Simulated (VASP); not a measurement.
Wanted: the native input for a VASP 6.6.1 run.

```yaml
Task: single point
Functional: LDA
Potentials_or_basis: VASP PAW LDA potentials, release 54 (Zn, Cd, Pt)
Cutoff: 520 eV
k_mesh: 7 × 7 × 7
Occupations: methfessel-paxton, width 0.1 eV
Spin: no spin polarisation
Hubbard_terms: Pt d U = 4 eV
Further_INCAR_settings: ALGO = Normal; EDIFF = 1e-07
```

The structure of ZnCdPt3 lies in POSCAR:

```
ZnCdPt3
4.1457
    0.999993361797      0.000000000000      0.000000000000
    0.000000000000      0.999993361797      0.000000000000
    0.000000000000      0.000000000000      0.999993361797
Zn Cd Pt
1 1 3
Direct
    0.0000000000      0.0000000000      0.0000000000
    0.5000000000      0.5000000000      0.5000000000
    0.5000000000      0.0000000000      0.0000000000
    0.0000000000      0.5000000000      0.0000000000
    0.0000000000      0.0000000000      0.5000000000
```

The cell was built by a generator and needn't be a form met in nature.

These files were run (other wordings do the same):

INCAR

```
ALGO = Normal
EDIFF = 1E-7
ENCUT = 520
GGA = CA
ISIF = 2
ISMEAR = 1
LASPH = T
LCHARG = F
LDAU = T
LDAUJ = 0 0 0
LDAUL = -1 -1 2
LDAUPRINT = 1
LDAUTYPE = 2
LDAUU = 0 0 4
LMAXMIX = 4
LREAL = F
LWAVE = F
NELM = 100
PREC = Accurate
SIGMA = 0.1
```

KPOINTS

```
k-points
0
Gamma
  7 7 7
```

Potentials or basis: VASP PAW LDA potentials, release 54 (Zn, Cd, Pt).

Launch:

```bash
$ cat potpaw_LDA.54/Zn/POTCAR potpaw_LDA.54/Cd/POTCAR potpaw_LDA.54/Pt/POTCAR > POTCAR
$ mpirun -np 1 vasp_std > vasp.out
```

It gave:

```json
{"Pressure": "56.0 GPa", "Band gap on the k mesh": "none (metal or under the smearing width)"}
```

Caveat: the pressure on the cell as given is tens of GPa; U without spin polarisation on a metal has little footing; the U is typed as a test and isn't derived for this compound.

Run time: 49 s on 1 thread of AMD EPYC 7R43 64-Core Processor (Zen 3), on a shared host, peak memory 0.15 GiB.
